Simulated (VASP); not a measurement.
The system is TaSn.

```xyz
4
Lattice="3.5500 0.0000 0.0000 0.0000 3.5500 0.0000 0.0000 0.0000 6.7500" Properties=species:S:1:pos:R:3 pbc="T T T"
Ta    1.7750    0.0000    6.0750
Ta    0.0000    1.7750    0.6750
Sn    1.7750    0.0000    2.3625
Sn    0.0000    1.7750    4.3875
```

The cell was built by a generator and needn't be a form met in nature.

* Program: VASP 6.6.1
* Task: relaxation of cell and atoms
* Functional: PBE
* Potentials or basis: VASP PAW PBE potentials, release 64 (Ta_pv, Sn_d)
* Cutoff: 520 eV
* k mesh: 6 × 6 × 3
* Occupations: gaussian, width 0.15 eV
* Spin: no spin polarisation

At the start: pressure -1.1 GPa; volume 21.27 Å³/atom.

Task: Where does the relaxation end?

Result: Over 12 steps the energy falls by 49.9 meV/atom and the volume is 20.21 Å³/atom (-5.0 %); space group P4/nmm (No. 129, to 0.05 Å).

The path:
```tsv
step	energy change (eV)	largest force (eV/Å)	pressure (GPa)	volume (Å³)
1	0.0000	0.7460	-1.09	85.07
2	-0.0725	0.5485	0.44	83.29
3	-0.1036	0.4179	1.99	81.84
4	-0.1379	0.3383	-0.98	83.02
5	-0.1383	0.3259	-1.78	83.21
6	-0.1646	0.3511	-0.87	82.23
7	-0.1737	0.3422	-0.76	81.69
8	-0.1741	0.4197	0.75	80.58
9	-0.1774	0.3890	-0.01	81.20
10	-0.1928	0.1887	-0.15	81.04
11	-0.1992	0.0946	-0.01	80.88
12	-0.1997	0.0689	0.16	80.84
```

Final structure:
```cif
data_structure
_symmetry_space_group_name_H-M 'P 1'
_symmetry_Int_Tables_number 1
_cell_length_a 3.6341
_cell_length_b 3.6341
_cell_length_c 6.1212
_cell_angle_alpha 90.000
_cell_angle_beta 90.000
_cell_angle_gamma 90.000
_cell_volume 80.84
loop_
_atom_site_label
_atom_site_type_symbol
_atom_site_fract_x
_atom_site_fract_y
_atom_site_fract_z
_atom_site_occupancy
Ta1 Ta 0.50000 0.00000 0.88135 1
Ta2 Ta 0.00000 0.50000 0.11865 1
Sn1 Sn 0.50000 0.00000 0.36112 1
Sn2 Sn 0.00000 0.50000 0.63888 1
```

Run time: the PBE cell relaxation behind this (4 atoms in its input) took 43 s on 2 MPI ranks of Intel Xeon 6975P-C (Granite Rapids). The command was `mpirun -np 2 vasp_std > vasp.out`. The host was shared, so the time is rough.
